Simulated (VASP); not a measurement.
These are PBE GGA, VASP's PBE PAW potentials (set 64) (plane waves; VASP) values and carry that method's errors.

VASP ran on this input.

POSCAR:
```
Li2O
1.0
  0.0000000000   2.3100000000   2.3100000000
  2.3100000000   0.0000000000   2.3100000000
  2.3100000000   2.3100000000   0.0000000000
Li O
2 1
Cartesian
  1.1550000000   1.1550000000   1.1550000000
  3.4650000000   3.4650000000   3.4650000000
  0.0000000000   0.0000000000   0.0000000000
```

### INCAR
```
# general
SYSTEM  =  Li2O
PREC    =  Accurate
ENCUT   =  520
LREAL   =  .False.
LASPH   =  .True.   # aspherical one-centre terms

# electronic loop
EDIFF   =  1E-6   # SCF stop (eV)
NELM    =  100   # most electronic steps
ALGO    =  Normal

# smearing
ISMEAR  =  0   # Gaussian
SIGMA   =  0.05   # width (eV)

# functional
GGA     =  PE

# ions
IBRION  =  2
NSW     =  60
ISIF    =  3
EDIFFG  =  -0.01

# output
LWAVE   =  .False.
LCHARG  =  .False.
```

**KPOINTS**
```
Automatic mesh
0
Gamma
9 9 9
0 0 0
```

POTCAR, in this order: Li_sv O (PBE.64 set). Program: vasp_std.

Question: Estimate the energy per atom (σ→0), volume per atom.

Answer: 
The energy per atom (σ→0) is -4.782 eV/atom and the volume per atom comes out as 8.24 Å³/atom.

**OSZICAR**
```
...
   1 F= -.14346981E+02 E0= -.14346981E+02  d E =-.143470E+02
       N       E                     dE             d eps       ncg     rms          rms(c)
DAV:   1    -0.143474314834E+02   -0.45016E-03   -0.68657E-03   704   0.798E-01    0.151E-01
DAV:   2    -0.143470889135E+02    0.34257E-03   -0.23841E-03   716   0.380E-01    0.457E-02
DAV:   3    -0.143470699222E+02    0.18991E-04   -0.66459E-05   784   0.739E-02    0.269E-02
DAV:   4    -0.143470642810E+02    0.56412E-05   -0.12307E-05  1232   0.291E-02    0.334E-03
DAV:   5    -0.143470641424E+02    0.13866E-06   -0.77370E-07   506   0.948E-03
   2 F= -.14347064E+02 E0= -.14347064E+02  d E =-.826783E-04
```

The compound is Li2O in the antifluorite structure. This run relaxes it. Symmetry was kept, so distortions that lower it aren't found.
